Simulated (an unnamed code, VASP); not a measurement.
# SnPt: VASP beside the unnamed code, part 2 of 2

Wanted: the spread between two codes on one cell, functional and k mesh. The cell is generated by rule, not measured, and may not be a known phase. The cell is taken from a series of runs on this material, whose earlier steps may have relaxed, scaled, displaced or heated it; both programs get it as it stands.

VASP 6.6.1 and the unnamed code.

So far. Step 5 (unnamed code: single point, LDA, pair 2): The run ends at a pressure of -3.56 GPa, with forces up to 0.13 eV/Å. Step 6 (VASP: single point, LDA, pair 2): The run ends at a pressure of -3.34 GPa, with forces up to 0.12 eV/Å.

## 8. VASP: single point, LDA, pair 3

Level of this step: LDA; plane waves and PAW (Pt, Sn_d); invented cell (VASP).

A single point takes one fixed geometry, so differences don't come from the geometry; what else differs is listed under the comparison.

Contents of INCAR:

```
SYSTEM = SnPt
PREC = Accurate
ENCUT = 500
EDIFF = 1E-06
NELM = 120
ISMEAR = 1
SIGMA = 0.15
LREAL = .FALSE.
ALGO = Normal
GGA = PW92
NBANDS = 30
LASPH = .TRUE.
LORBIT = 11
LWAVE = .FALSE.
LCHARG = .FALSE.
ISIF = 2
GGA_COMPAT = .FALSE.
KPAR = 2
```

Contents of POSCAR:

```
SnPt
1.0
    0.0000000000     -2.9533293504     -2.9533293504
    0.0000000000      2.9533293504     -2.9533293504
    5.9066587008      0.0000000000      0.0000000000
Pt Sn
2 2
Direct
    0.5676281847      0.5676281847      0.5000000000
    0.9323718153      0.9323718153      0.0000000000
    0.0761852043      0.4238147957      0.7500000000
    0.4238147957      0.0761852043      0.2500000000
```

Contents of KPOINTS:

```
Automatic mesh
0
Gamma
10 10 6
0 0 0
```

The projector-augmented-wave data sets are Pt and Sn_d (LDA family, release 64).

Run with:

```bash
$ mpirun -np 2 vasp_std
```

Numbers of over 12 decimals in the logs are rounded to 6 here.

The log of the run:

```text
[... set-up lines as in an earlier step ...]
 entering main loop
       N       E                     dE             d eps       ncg     rms          rms(c)
DAV:   1     0.470662536662E+03    0.47066E+03   -0.22525E+04  7840   0.212E+03
DAV:   2     0.373067922196E+02   -0.43336E+03   -0.41564E+03  7712   0.576E+02
DAV:   3    -0.219258811050E+02   -0.59233E+02   -0.56100E+02  8484   0.171E+02
DAV:   4    -0.244721857646E+02   -0.25463E+01   -0.25313E+01  8482   0.397E+01
[...]
DAV:  10    -0.239787225426E+02    0.18428E-03   -0.91803E-04  8902   0.252E-01    0.342E-02
DAV:  11    -0.239787181702E+02    0.43724E-05   -0.56797E-05  9272   0.586E-02    0.149E-02
DAV:  12    -0.239787191391E+02   -0.96894E-06   -0.68750E-06  8490   0.198E-02
   1 F= -.23978719E+02 E0= -.23978603E+02  d E =-.349042E-03
```

Hardware: 2 MPI ranks of Intel Xeon Platinum 8375C at 2.90GHz (Ice Lake), shared host.

From OUTCAR (step 8):

```text
  Total       -3.9386070     -2.7429888     -5.3892910      0.0000000      0.0000000      0.0000000
  in kB      -61.2431611    -42.6519585    -83.8004938      0.0000000      0.0000000      0.0000000
  external PRESSURE =     -62.5652045 kB  Pullay stress =       0.0000000 kB

 POSITION                                       TOTAL-FORCE (eV/Angst)
 -----------------------------------------------------------------------------------
      2.95333      0.00000     -3.35279         0.000000      0.000000      0.184880
      0.00000      0.00000     -5.50720         0.000000      0.000000     -0.184880
      4.42999      1.02666     -1.47666         0.000000      0.342121      0.000000
      1.47666     -1.02666     -1.47666         0.000000     -0.342121      0.000000
 -----------------------------------------------------------------------------------
    total drift:                                0.000000      0.000000      0.000000

  FREE ENERGIE OF THE ION-ELECTRON SYSTEM (eV)
  ---------------------------------------------------
  free  energy   TOTEN  =       -23.9787191391 eV

  energy  without entropy=      -23.9783700971  energy(sigma->0) =      -23.97860279

[... 2 parts as in an earlier step ...]

[... 1 further part left out ...]
[key lines of the parts left out:]
E-fermi :   6.2205
```

The run ends at a pressure of -6.26 GPa, with forces up to 0.34 eV/Å.

## 9. The unnamed code: single point, LDA, pair 3

The same cell, functional (in two slightly different forms), mesh and smearing now go to the unnamed code, which takes its cutoff from its data sets.

The cell is taken from a series of runs on this material, whose earlier steps may have relaxed, scaled, displaced or heated it; both programs get it as it stands.

Contents of input.yaml:

```yaml
crystal:
  lattice:
    - [0.0, -2.9533293504, -2.9533293504]
    - [0.0, 2.9533293504, -2.9533293504]
    - [5.9066587008, 0.0, 0.0]
  atoms:
    - { symbol: Pt, position: [0.5676281847, 0.5676281847, 0.5] }
    - { symbol: Pt, position: [-0.0676281847, -0.0676281847, 0.0] }
    - { symbol: Sn, position: [0.0761852043, 0.4238147957, 0.75] }
    - { symbol: Sn, position: [0.4238147957, 0.0761852043, 0.25] }
kpoints:
  mp_grid: { grid: [10, 10, 6] }
hamiltonian:
  xc: lda
scf:
  occupations: { method: methfessel_paxton, width: 0.15 }
output:
  forces: true
  stress: true
  eigenvalues: true
```

Run with:

```bash
$ dft run input.yaml --threads 4 --pin off --max-ram 7168MiB --backend cpu --events-out ev --progress --plain --runs-dir out
```

The log of the run:

```text
[...]
Crystal: 4 atoms, lattice volume = 103.038 Å³
Basis set: ecut = 420 eV, 1963 PW (Γ)
Bands: 39, of which v1, the nominal top of the filled ones, is band 32 counted from 1 (31 counted from 0)
Symmetry: 4 space group operations
[...]
k-points: 124 of 600 (time reversal used)
[...]
k-point 0: bands = [... 28 lower, 8.7009, 8.7216, 9.1785, 11.4790, 12.1085, 14.5089, 15.1813, 16.2613, ... 3 higher]
  k-point 1: bands = [... 28 lower, 8.6556, 8.7031, 9.9029, 11.6951, 12.1721, 14.2044, 15.2140, 15.5787, ... 3 higher]
  k-point 2: bands = [... 28 lower, 8.6447, 8.6616, 11.1554, 12.2857, 12.3917, 13.6611, 14.2741, 14.3943, ... 3 higher]
  k-point 123: bands = [... 28 lower, 8.8034, 8.8034, 9.9239, 9.9239, 10.4901, 10.4901, 11.5401, 11.5401, ... 3 higher]
[key lines of the parts left out:]
SCF converged after 7 iterations
Free energy (F): -36249.034580 eV
Fermi energy:    11.113456 eV
P = ⅓ Tr σ = -6.4507 GPa (-64.507 kbar)
```

Elapsed: 9.7 s, on 4 threads of Arm Neoverse V2, shared host.

The run ends at a pressure of -6.45 GPa, with forces up to 0.36 eV/Å.

## 10. Differences

What differs besides the data sets and the points named for the pairs above, as far as they apply: the data sets hold 64 valence electrons in the unnamed code (on its default PAW (the set named soft_2) files) and 48 in VASP. Total energies have different zeros and are not compared.

Both answers:

| quantity | unnamed code | VASP | difference |
| --- | --- | --- | --- |
| pressure (GPa) | -6.45 | -6.26 | -0.19 |

Forces (eV/Å; atoms numbered as in POSCAR):

| atom | unnamed code x, y, z | VASP x, y, z |
| --- | --- | --- |
| Pt1 | 0.000, 0.000, 0.199 | 0.000, 0.000, 0.185 |
| Pt2 | 0.000, 0.000, -0.199 | 0.000, 0.000, -0.185 |
| Sn3 | 0.000, 0.356, 0.000 | 0.000, 0.342, 0.000 |
| Sn4 | 0.000, -0.356, 0.000 | 0.000, -0.342, 0.000 |

The forces differ by 8.2 meV/Å r.m.s., which is 5.2 % of the r.m.s. force of 0.159 eV/Å (both taken over all components).

## 11. Summary of results

```
difference in pressure (single point, LDA, pair 1)  : -0.15 GPa
r.m.s. force difference (single point, LDA, pair 2) : 7.0 meV/Å
r.m.s. force difference (single point, LDA, pair 3) : 8.2 meV/Å
```

The r.m.s. force difference is 8.2 meV/Å (single point, LDA, pair 3), within the 12 meV/Å picked in this series as the mark of a large difference. The data sets hold unlike numbers of valence electrons (32 in the unnamed code and 24 in VASP and 64 in the unnamed code and 48 in VASP), so part of the differences may come from the potentials. 5 further pairs of this series are not shown here. Such differences can come from data sets, numerical settings and the points named under the comparisons, not from the functional's error against experiment.

[Lines on the potential files, build, host, timing and source positions are cut from VASP's logs without a mark.]

[Logs are printed without paths, hosts, clocks, repeated set-up lines and the standing remarks that a program may print on its own settings, such as how far it seeks lower states.]

[Hosts, paths, dates, database ids (printed as entryN), source tags and the programs' standing remarks are cut or masked in the printed files.]

[VASP runs that did not converge can be left out without a line of their own.]
